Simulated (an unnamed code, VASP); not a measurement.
# Cross-check of InP (InP(110)) between VASP and the unnamed code, part 2 of 2

Wanted: the spread between two codes on one cell, functional and k mesh. The cell is taken from a series of runs on this material, whose earlier steps may have relaxed, scaled, displaced or heated it; both programs get it as it stands.

VASP 6.6.1 and the unnamed code.

So far: Starting point; the unnamed code: single point, PBE.

## (3) VASP: single point, PBE

Level of this step: PBE; plane waves and PAW (In_d_GW, P_GW) (VASP).

The same cell, functional, mesh and smearing now go to VASP, with its own data sets and cutoff.

Lines of VASP's logs that name or quote its potential files are left out.

Contents of INCAR:

```
SYSTEM = InP
PREC = Accurate
ENCUT = 520
EDIFF = 1E-06
NELM = 100
ISMEAR = 0
SIGMA = 0.03
LREAL = .FALSE.
ALGO = Normal
GGA = PE
NBANDS = 100
LORBIT = 11
LWAVE = .FALSE.
LCHARG = .FALSE.
KPAR = 2
NCORE = 2
ISIF = 0
LDIPOL = .TRUE.
IDIPOL = 3
DIPOL = 0.5 0.5 0.5
LVHAR = .TRUE.
```

Contents of POSCAR:

```
InP
1.0
    4.2417834439      0.0000000000      0.0000000000
    0.0000000000      5.9987876750      0.0000000000
    0.0000000000      0.0000000000     32.9671337756
In P
9 9
Direct
    0.0000000000      0.0581952317      0.2559675902
    0.5000000000      0.4871026643      0.3036543447
    0.0000000000      0.9903240628      0.3721208259
    0.5000000000      0.4878438298      0.4350903789
    0.0000000000      0.9906566124      0.5000000000
    0.5000000000      0.4878438298      0.5649096211
    0.0000000000      0.9903240628      0.6278791741
    0.5000000000      0.4871026643      0.6963456553
    0.0000000000      0.0581952317      0.7440324098
    0.0000000000      0.7375367198      0.3074148473
    0.5000000000      0.2675581080      0.2353548805
    0.0000000000      0.7385592013      0.4359240415
    0.5000000000      0.2424136875      0.3700365093
    0.0000000000      0.7385592013      0.5640759585
    0.5000000000      0.2402763771      0.5000000000
    0.0000000000      0.7375367198      0.6925851527
    0.5000000000      0.2424136875      0.6299634907
    0.5000000000      0.2675581080      0.7646451195
```

Contents of KPOINTS:

```
Automatic mesh
0
Gamma
6 4 1
0 0 0
```

PAW data sets: In_d_GW and P_GW (PBE family, release 64).

Started as:

```
mpirun -np 4 vasp_std
```

Numbers of over 12 decimals in the logs are rounded to 6 here.

What it wrote:

```text
[banner, memory and clock lines left out]
running    4 mpi-ranks, on    1 nodes
 distrk:  each k-point on    2 cores,    2 groups
 distr:  one band on    2 cores,    1 groups

 POSCAR found type information on POSCAR InP
 POSCAR found :  2 types and      18 ions
|                                                                             |
|               ----> ADVICE to this user running VASP <----                  |
|                                                                             |
|     You have a (more or less) 'large supercell' and for larger cells it     |
|     might be more efficient to use real-space projection operators.         |
|     Therefore, try LREAL= Auto in the INCAR file.                           |
|     Mind: For very accurate calculation, you might also keep the            |
|     reciprocal projection scheme (i.e. LREAL=.FALSE.).                      |
|                                                                             |

 LDA part: xc-table for (Slater+PW92), standard interpolation
 POSCAR, INCAR and KPOINTS ok, starting setup
 FFT: planning ... GRIDC
 FFT: planning ... GRID_SOFT
 FFT: planning ... GRID
 WAVECAR not read
 entering main loop
       N       E                     dE             d eps       ncg     rms          rms(c)
DAV:   1     0.309881869061E+04    0.30988E+04   -0.46190E+04  3300   0.493E+03
DAV:   2     0.151418252175E+04   -0.15846E+04   -0.14527E+04  2776   0.157E+03
DAV:   3     0.488310883048E+03   -0.10259E+04   -0.97631E+03  3972   0.897E+02
DAV:   4     0.110913837563E+03   -0.37740E+03   -0.35734E+03  3960   0.918E+02
DAV:   5    -0.408512376686E+02   -0.15177E+03   -0.14676E+03  4616   0.524E+02    0.432E+01
DAV:   6    -0.709881356305E+02   -0.30137E+02   -0.31198E+02  4680   0.236E+02    0.815E+00
DAV:   7    -0.735679413599E+02   -0.25798E+01   -0.40908E+01  4800   0.682E+01    0.642E+00
DAV:   8    -0.738611095461E+02   -0.29317E+00   -0.67005E+00  4800   0.260E+01    0.559E+00
DAV:   9    -0.738855087483E+02   -0.24399E-01   -0.12507E+00  4800   0.112E+01    0.367E+00
DAV:  10    -0.737986263664E+02    0.86882E-01   -0.87205E-01  4800   0.801E+00    0.530E+00
DAV:  11    -0.738108985100E+02   -0.12272E-01   -0.14647E-01  4800   0.442E+00    0.298E+00
DAV:  12    -0.738128273898E+02   -0.19289E-02   -0.20698E-02  4800   0.120E+00    0.272E+00
DAV:  13    -0.738169831343E+02   -0.41557E-02   -0.85618E-03  4800   0.106E+00    0.339E+00
DAV:  14    -0.738125450504E+02    0.44381E-02   -0.42873E-02  3832   0.322E+00    0.266E-01
[...]
DAV:  25    -0.738131739937E+02   -0.14402E-04   -0.20365E-06  2024   0.362E-02    0.295E-02
DAV:  26    -0.738131949609E+02   -0.20967E-04   -0.17695E-06  2056   0.402E-02    0.214E-02
DAV:  27    -0.738132100419E+02   -0.15081E-04   -0.16186E-06  1984   0.244E-02    0.143E-02
DAV:  28    -0.738132167508E+02   -0.67089E-05   -0.13474E-06  1952   0.242E-02    0.103E-02
DAV:  29    -0.738132215377E+02   -0.47868E-05   -0.15625E-06  2072   0.229E-02    0.689E-03
DAV:  30    -0.738132241728E+02   -0.26351E-05   -0.59773E-07  1816   0.164E-02    0.404E-03
DAV:  31    -0.738132258183E+02   -0.16456E-05   -0.10846E-06  1856   0.182E-02    0.109E-03
DAV:  32    -0.738132267122E+02   -0.89385E-06   -0.48322E-07  1752   0.198E-02
   1 F= -.73813227E+02 E0= -.73813227E+02  d E =-.359087E-17
```

OUTCAR, selected parts (step 3):

```text
ion  position               nearest neighbor table
   1  0.000  0.058  0.256-  11 2.56  11 2.56  10 2.56
   2  0.500  0.487  0.304-  10 2.60  10 2.60  11 2.61  13 2.64
   3  0.000  0.990  0.372-  12 2.59  13 2.61  13 2.61  10 2.62
   4  0.500  0.488  0.435-  12 2.60  12 2.60  13 2.60  15 2.60
   5  0.000  0.991  0.500-  15 2.60  15 2.60  12 2.60  14 2.60
   6  0.500  0.488  0.565-  14 2.60  14 2.60  17 2.60  15 2.60
   7  0.000  0.990  0.628-  14 2.59  17 2.61  17 2.61  16 2.62
   8  0.500  0.487  0.696-  16 2.60  16 2.60  18 2.61  17 2.64
   9  0.000  0.058  0.744-  18 2.56  18 2.56  16 2.56
  10  0.000  0.738  0.307-   1 2.56   2 2.60   2 2.60   3 2.62
  11  0.500  0.268  0.235-   1 2.56   1 2.56   2 2.61
  12  0.000  0.739  0.436-   3 2.59   5 2.60   4 2.60   4 2.60
  13  0.500  0.242  0.370-   4 2.60   3 2.61   3 2.61   2 2.64
  14  0.000  0.739  0.564-   7 2.59   5 2.60   6 2.60   6 2.60
  15  0.500  0.240  0.500-   5 2.60   5 2.60   6 2.60   4 2.60
  16  0.000  0.738  0.693-   9 2.56   8 2.60   8 2.60   7 2.62
  17  0.500  0.242  0.630-   6 2.60   7 2.61   7 2.61   8 2.64
  18  0.500  0.268  0.765-   9 2.56   9 2.56   8 2.61

  LATTYP: Found a simple orthorhombic cell.
 ALAT       =     4.2417834439
 B/A-ratio  =     1.4142135624
 C/A-ratio  =     7.7719983143

 Subroutine GETGRP returns: Found  4 space group operations
 (whereof  4 operations were pure point group operations)

The static configuration has the point symmetry C_2v.

 Found     12 irreducible k-points:

   k-points           NKPTS =     12   k-points in BZ     NKDIM =     12   number of bands    NBANDS=    100

   dimension x,y,z NGX =    32 NGY =   48 NGZ =  250
   dimension x,y,z NGXF=    64 NGYF=   96 NGZF=  500

   ENCUT  =  520.0 eV  38.22 Ry    6.18 a.u.   7.89 11.15 61.30*2*pi/ulx,y,z

   NELECT =     162.0000    total number of electrons

 k-points in reciprocal lattice and weights: Automatic mesh
   0.00000000  0.00000000  0.00000000       0.042
   0.16666667  0.00000000  0.00000000       0.083
   0.33333333  0.00000000  0.00000000       0.083
   0.50000000  0.00000000  0.00000000       0.042
   0.00000000  0.25000000  0.00000000       0.083
   0.16666667  0.25000000  0.00000000       0.167
   0.33333333  0.25000000  0.00000000       0.167
   0.50000000  0.25000000  0.00000000       0.083
   0.00000000  0.50000000  0.00000000       0.042
   0.16666667  0.50000000  0.00000000       0.083
   0.33333333  0.50000000  0.00000000       0.083
   0.50000000  0.50000000  0.00000000       0.042

 dipolmoment           0.000000      0.000000      0.000000 electrons x Angstroem

 average (electrostatic) potential at core
       1 -78.5990       2 -78.3964       3 -78.4305       4 -78.4185       5 -78.4207
       6 -78.4185       7 -78.4305       8 -78.3964       9 -78.5990      10 -79.3208
      11 -79.0230      12 -79.2788      13 -79.2489      14 -79.2788      15 -79.2707
      16 -79.3208      17 -79.2489      18 -79.0230

 E-fermi :  -0.1128

 k-point     1 :       0.0000    0.0000    0.0000
  band No.  band energies     occupation
    ...
     77      -0.5351      2.00000
     78      -0.4595      2.00000
     79      -0.4346      2.00000
     80      -0.3644      2.00000
     81      -0.2850      2.00000
     82       0.4743      0.00000
     83       1.1005      0.00000
     84       1.5664      0.00000
     85       1.6526      0.00000
     86       1.7873      0.00000
    ...

 k-point     2 :       0.1667    0.0000    0.0000
  band No.  band energies     occupation
    ...
     77      -1.2001      2.00000
     78      -0.9559      2.00000
     79      -0.9126      2.00000
     80      -0.6972      2.00000
     81      -0.5302      2.00000
     82       1.4159      0.00000
     83       1.7846      0.00000
     84       1.8780      0.00000
     85       2.1770      0.00000
     86       2.3032      0.00000
    ...

 k-point     3 :       0.3333    0.0000    0.0000
  band No.  band energies     occupation
    ...
     77      -1.6595      2.00000
     78      -1.5356      2.00000
     79      -1.2834      2.00000
     80      -1.0052      2.00000
     81      -0.7695      2.00000
     82       1.4063      0.00000
     83       1.4912      0.00000
     84       2.0391      0.00000
     85       2.0814      0.00000
     86       2.1963      0.00000
    ...

  energy-cutoff  :      520.00
  volume of cell :      838.87
      direct lattice vectors                 reciprocal lattice vectors
     4.241783444  0.000000000  0.000000000     0.235749895  0.000000000  0.000000000
     0.000000000  5.998787675  0.000000000     0.000000000  0.166700349  0.000000000
     0.000000000  0.000000000 32.967133776     0.000000000  0.000000000  0.030333241

 POSITION                                       TOTAL-FORCE (eV/Angst)
 -----------------------------------------------------------------------------------
      0.00000      0.34910      8.43852         0.000000      0.028899      0.030945
      2.12089      2.92203     10.01061         0.000000      0.016302      0.013029
      0.00000      5.94074     12.26776        -0.000000     -0.001714      0.009285
      2.12089      2.92647     14.34368         0.000000      0.011459     -0.011106
      0.00000      5.94274     16.48357         0.000000     -0.026681      0.000000
      2.12089      2.92647     18.62345         0.000000      0.011459      0.011106
      0.00000      5.94074     20.69938        -0.000000     -0.001714     -0.009285
      2.12089      2.92203     22.95652         0.000000      0.016302     -0.013029
      0.00000      0.34910     24.52862         0.000000      0.028899     -0.030945
      0.00000      4.42433     10.13459         0.000000      0.008878      0.000553
      2.12089      1.60502      7.75898         0.000000     -0.052269      0.135962
      0.00000      4.43046     14.37117         0.000000      0.004052     -0.004207
      2.12089      1.45419     12.19904         0.000000     -0.004930      0.032211
      0.00000      4.43046     18.59597         0.000000      0.004052      0.004207
      2.12089      1.44137     16.48357         0.000000      0.005326      0.000000
      0.00000      4.42433     22.83255         0.000000      0.008878     -0.000553
      2.12089      1.45419     20.76809         0.000000     -0.004930     -0.032211
      2.12089      1.60502     25.20816         0.000000     -0.052269     -0.135962
 -----------------------------------------------------------------------------------
    total drift:                                0.000000      0.001165     -0.000004

  FREE ENERGIE OF THE ION-ELECTRON SYSTEM (eV)
  ---------------------------------------------------
  free  energy   TOTEN  =       -73.8132267122 eV

  energy  without entropy=      -73.8132267122  energy(sigma->0) =      -73.81322671

 vacuum level on the upper side and lower side of the slab         4.890         4.890

 total charge
# of ion       s       p       d       f       tot
--------------------------------------------------
    1        0.858   0.568   9.890   0.014  11.330
    2        0.783   0.634   9.906   0.016  11.338
    3        0.783   0.638   9.906   0.016  11.343
    4        0.783   0.637   9.907   0.016  11.342
    5        0.782   0.641   9.908   0.017  11.348
    6        0.783   0.637   9.907   0.016  11.342
    7        0.783   0.638   9.906   0.016  11.343
    8        0.783   0.634   9.906   0.016  11.338
    9        0.858   0.568   9.890   0.014  11.330
   10        1.147   1.646   0.028   0.000   2.821
   11        1.198   1.556   0.026   0.000   2.780
   12        1.143   1.650   0.027   0.000   2.820
   13        1.146   1.641   0.027   0.000   2.813
   14        1.143   1.650   0.027   0.000   2.820
   15        1.144   1.648   0.027   0.000   2.819
   16        1.147   1.646   0.028   0.000   2.821
   17        1.146   1.641   0.027   0.000   2.813
   18        1.198   1.556   0.026   0.000   2.780
--------------------------------------------------
tot         17.609  20.225  89.366   0.144 127.344

[... 3 further parts left out ...]
```

## (4) Side by side

Known differences besides the potentials themselves: the cutoff is 420 eV in the unnamed code and 520 eV in VASP; VASP leaves aspherical gradient terms in its spheres out (LASPH is not set), the unnamed code keeps them. Total energies have different zeros and are not compared.

The two programs side by side:

| quantity | unnamed code | VASP | difference |
| --- | --- | --- | --- |
| gap on the k mesh (eV) | 0.764 | 0.759 | +0.004 |

Forces on 7 of the 18 atoms, those with the largest forces and the largest differences (eV/Å; atoms numbered as in POSCAR):

| atom | unnamed code x, y, z | VASP x, y, z |
| --- | --- | --- |
| In1 | 0.000, 0.028, 0.031 | 0.000, 0.029, 0.031 |
| In5 | 0.000, -0.027, 0.000 | 0.000, -0.027, 0.000 |
| In9 | 0.000, 0.028, -0.031 | 0.000, 0.029, -0.031 |
| P11 | 0.000, -0.052, 0.135 | 0.000, -0.052, 0.136 |
| P13 | 0.000, -0.005, 0.032 | 0.000, -0.005, 0.032 |
| P17 | 0.000, -0.005, -0.032 | 0.000, -0.005, -0.032 |
| P18 | 0.000, -0.052, -0.135 | 0.000, -0.052, -0.136 |

The forces differ by 0.4 meV/Å r.m.s., which is 1.4 % of the r.m.s. force of 0.03 eV/Å (both taken over all components). A gap on the mesh is an upper bound, since the band edges may lie between its points.

## (5) Other set-ups

Further runs change the set-up of one program: the unnamed code's method, potentials or start, or VASP's data sets, cutoff or form of LDA. The table gives the unnamed code less VASP for each quantity, since a change that brings one quantity closer may part another.

| run | r.m.s. force difference (meV/Å) | gap on the k mesh (eV) |
| --- | --- | --- |
| as above | 0.42 | 0.0043 |
| VASP with the data sets In_d and P_h and a cutoff of 630 eV | 1.1 | 0.0018 |

## (6) Summary of results

```yaml
r_m_s_force_difference_single_point_pbe: 0.42 meV/Å
```

The r.m.s. force difference is 0.42 meV/Å (single point, PBE), within the 12 meV/Å picked in this series as the mark of a large difference. Single point, PBE, VASP with the data sets In_d and P_h and a cutoff of 630 eV: r.m.s. force difference goes from 0.42 to 1.1 meV/Å; the difference in gap on the k mesh goes from 0.0043 to 0.0018 eV. Such differences can come from data sets, numerical settings and the points named under the comparisons, not from the functional's error against experiment.

[Lines on the potential files, build, host, timing and source positions are cut from VASP's logs without a mark.]

[Logs are printed without paths, hosts, clocks, repeated set-up lines and the standing remarks that a program may print on its own settings, such as how far it seeks lower states.]

[Hosts, paths, dates, database ids (printed as entryN), source tags and the programs' standing remarks are cut or masked in the printed files.]
